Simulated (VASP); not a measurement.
# TeRh (Fm-3m) in VASP: a series of runs, part 2 of 2

VASP 6.6.1.

**3. Single point, PBEsol**

This run uses another cell than the first one, of 22.79 Å³/atom.

INCAR

```
SYSTEM = TeRh
ALGO = Normal
EDIFF = 1E-7
ENCUT = 520
GGA = PS
ISIF = 2
ISMEAR = 0
LASPH = .TRUE.
LCHARG = .FALSE.
LREAL = .FALSE.
LWAVE = .FALSE.
NBANDS = 18
NELM = 100
PREC = Accurate
SIGMA = 0.05
```

KPOINTS

```
k-points
0
G
  10 10 10
  0 0 0
```

POSCAR

```
TeRh
1.0
    0.0000000000      2.8350000000      2.8350000000
    2.8350000000      0.0000000000      2.8350000000
    2.8350000000      2.8350000000      0.0000000000
Rh Te
1 1
Direct
    0.5000000000      0.5000000000      0.5000000000
    0.0000000000      0.0000000000      0.0000000000
```

Potentials or basis: VASP PAW PBE potentials, release 64 (Rh_pv, Te).

Started as:

```
$ cat potpaw_PBE.64/Rh_pv/POTCAR potpaw_PBE.64/Te/POTCAR > POTCAR
$ mpirun -np 1 vasp_std > vasp.out
```

OUTCAR:

```text
SYSTEM = TeRh
   EDIFF = 1E-7
   ENCUT = 520
   GGA = PS
   ISIF = 2
   ISMEAR = 0
   LASPH = .TRUE.
   LREAL = .FALSE.
   NELM = 100
   PREC = Accurate

 ion  position               nearest neighbor table
   1  0.500  0.500  0.500-   2 2.83   2 2.83   2 2.83   2 2.83   2 2.83   2 2.83
   2  0.000  0.000  0.000-   1 2.83   1 2.83   1 2.83   1 2.83   1 2.83   1 2.83

  LATTYP: Found a face centered cubic cell.
 ALAT       =     5.6700000000

  Lattice vectors:

 A1 = (   0.0000000000,   2.8350000000,   2.8350000000)
 A2 = (   2.8350000000,   0.0000000000,   2.8350000000)
 A3 = (   2.8350000000,   2.8350000000,   0.0000000000)

Analysis of symmetry for initial positions (statically):
=====================================================================
 Subroutine PRICEL returns:
 Original cell was already a primitive cell.

 Routine SETGRP: Setting up the symmetry group for a
 face centered cubic supercell.

 Subroutine GETGRP returns: Found 48 space group operations
 (whereof 48 operations were pure point group operations)
 out of a pool of 48 trial point group operations.

The static configuration has the point symmetry O_h .

Analysis of symmetry for dynamics (positions and initial velocities):
=====================================================================
 Subroutine PRICEL returns:
 Original cell was already a primitive cell.

 Routine SETGRP: Setting up the symmetry group for a
 face centered cubic supercell.

 Subroutine GETGRP returns: Found 48 space group operations
 (whereof 48 operations were pure point group operations)
 out of a pool of 48 trial point group operations.

The dynamic configuration has the point symmetry O_h .

 Subroutine INISYM returns: Found 48 space group operations
 (whereof 48 operations are pure point group operations),
 and found     1 'primitive' translations

----------------------------------------------------------------------------------------

[... 105 lines left out ...]
   EMIN   =  10.00;   EMAX   =-10.00  energy-range for DOS
   EFERMI =   0.00;   METHOD = LEGACY
   ISMEAR =     0;   SIGMA  =   0.05  broadening in eV -4-tet -1-fermi 0-gaus
   EFERMI_NEDOS =   21; number of points for ismear=-14 and -15
   IALGO  =     38    algorithm
   IMIX   =      4    mixing-type and parameters
     AMIX     =   0.40;   BMIX     =  1.00
     AMIX_MAG =   1.60;   BMIX_MAG =  1.00
  volume/ion in A,a.u.               =      22.79       153.76
  Fermi-wavevector in a.u.,A,eV,Ry     =   1.264498  2.389555 21.755112  1.598956
  Thomas-Fermi vector in A             =   2.397800
   LORBIT       =      0    0 simple, 1 ext, 2 COOP (PROOUT), +10 PAW based schemes
   GGA     = PS    functional components
   LHFCALC =     F    Hartree Fock is set to
   AEXX    =    0.0000 exact exchange contribution
   IVDW    =     0    specifies the selected vdW correction
   LEPSILON=     F    determine dielectric tensor
   LRPA    =     F    only Hartree local field effects (RPA)
 non-spin polarized calculation
 Gauss-broadening in eV      SIGMA  =   0.05
  energy-cutoff  :      520.00
  volume of cell :       45.57
 maximum number of plane-waves:      1244
 NGX is ok and might be reduce to    30
   NGX = 15   NGY = 15   NGZ = 15

 number of electron      21.0000008 magnetization

 Free energy of the ion-electron system (eV)
  ---------------------------------------------------
  ext. energy  EPLUGINS =         0.00000000
  ---------------------------------------------------
  free energy    TOTEN  =       -11.46957291 eV

  energy without entropy =      -11.46598049  energy(sigma->0) =      -11.46777670

 E-fermi :   7.7269     XC(G=0): -11.0766

 val. band max:        7.7221492538   @ k =  -0.1000   0.1000   0.0000
 cond. band min:       7.7303218109   @ k =   0.2000   0.2000   0.0000
 fundamental gap:      0.0081725571
 Fermi energy:         7.7268693263

 k-point     1 :       0.0000    0.0000    0.0000
  band No.  band energies     occupation
      1     -37.7121      2.00000
      2     -37.7121      2.00000
      3     -37.7121      2.00000
      4      -4.9417      2.00000
      5       5.9181      2.00000
      6       5.9181      2.00000
[... 481 lines left out ...]
      5       2.9904      2.00000
      6       4.8325      2.00000
[... 10 lines left out ...]
     17      19.5577      0.00000
     18      21.6102      0.00000

 [... further k-points ...]
[... 5 lines left out ...]
  --------------------------------------------------------------------------------------
  -------------------------------------------------------------------------------------
  Total       -4.0330704     -4.0330704     -4.0330704      0.0000000      0.0000000      0.0000000
  in kB     -141.7937854   -141.7937854   -141.7937854      0.0000000      0.0000000      0.0000000
  external PRESSURE =    -141.7937854 kB  Pullay stress =       0.0000000 kB

 VOLUME and BASIS-vectors are now :
 -----------------------------------------------------------------------------
  energy-cutoff  :      520.00
  volume of cell :       45.57
      direct lattice vectors                 reciprocal lattice vectors
     0.000000000  2.835000000  2.835000000    -0.176366843  0.176366843  0.176366843
     2.835000000  0.000000000  2.835000000     0.176366843 -0.176366843  0.176366843
     2.835000000  2.835000000  0.000000000     0.176366843  0.176366843 -0.176366843

 POSITION                                       TOTAL-FORCE (eV/Angst)
 -----------------------------------------------------------------------------------
      2.83500      2.83500      2.83500        -0.000000      0.000000      0.000000
      0.00000      0.00000      0.00000         0.000000     -0.000000      0.000000
 -----------------------------------------------------------------------------------
    total drift:                                0.000000     -0.000000      0.000000

  FREE ENERGIE OF THE ION-ELECTRON SYSTEM (eV)
  ---------------------------------------------------
  free  energy   TOTEN  =       -11.4695729139 eV

  energy  without entropy=      -11.4659804884  energy(sigma->0) =      -11.46777670
```

stdout:

```text
POSCAR found type information on POSCAR RhTe
 POSCAR found :  2 types and       2 ions
 scaLAPACK will be used
 -----------------------------------------------------------------------------
|                                                                             |
|                                                                             |
|     You enforced a specific xc type in the INCAR file but a different       |
|     I HOPE YOU KNOW WHAT YOU ARE DOING!                                     |
|                                                                             |
 -----------------------------------------------------------------------------

 LDA part: xc-table for (Slater+PW92), standard interpolation
 POSCAR, INCAR and KPOINTS ok, starting setup
 FFT: planning ... GRIDC
 FFT: planning ... GRID_SOFT
 FFT: planning ... GRID
 WAVECAR not read
 entering main loop
```

It took 15 s on 1 thread of Intel Xeon 6975P-C (Granite Rapids), shared host; peak memory 0.19 GiB.

Results:

- Free energy: -11.4696 eV
- Pressure: -14.2 GPa
- Band gap on the k mesh: zero (an odd number of electrons rules out a gap without spin polarisation)

Caveat: the cell is stretched beyond the rest volume of this level; the PAW data sets were made with another functional, which shifts forces and pressure a little; spin-orbit coupling is left out, which moves the levels of the heavy elements.
